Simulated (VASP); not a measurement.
# PRECFOCK: 22 tests in VASP, zero-field splitting by spin-spin coupling

In 22 series on 11 materials only this choice changed; each option is compared with the first row's run of the same material. Wanted: D within 1 %.

| PRECFOCK | Runs | Within half of the tolerance | Further off | No result | Median time against the first row |
|---|---|---|---|---|---|
| Accurate | 22 | 22 | 0 | 0 | 1 |
| Normal | 22 | 22 | 0 | 0 | 0.92 |
| Fast | 22 | 11 | 11 | 0 | 0.89 |

Times are compared on one kind of processor with the same number of cores, for runs of at least five seconds.

Among the options that agree in at least nine runs of ten, no other saves much time. «Fast» is the riskiest: 11 of its 22 runs are further off or give no result. A miss can also stem from a series' other settings, which are as loose as its accuracy allows.

Materials: AsH, B₂, CHF, O₂, SO, SeO, Se₂, Si₂, S₂, TeO, Te₂.

Cost: 22 timed runs behind this (inputs of 2 to 3 atoms) needed 7.2 min to 1.8 h of wall time each (median 27 min), on 4 MPI ranks of various AMD EPYC and Intel Xeon processors. Launch command: `mpirun -np 4 vasp_std > vasp.out`. The hosts were shared, so the times are rough.
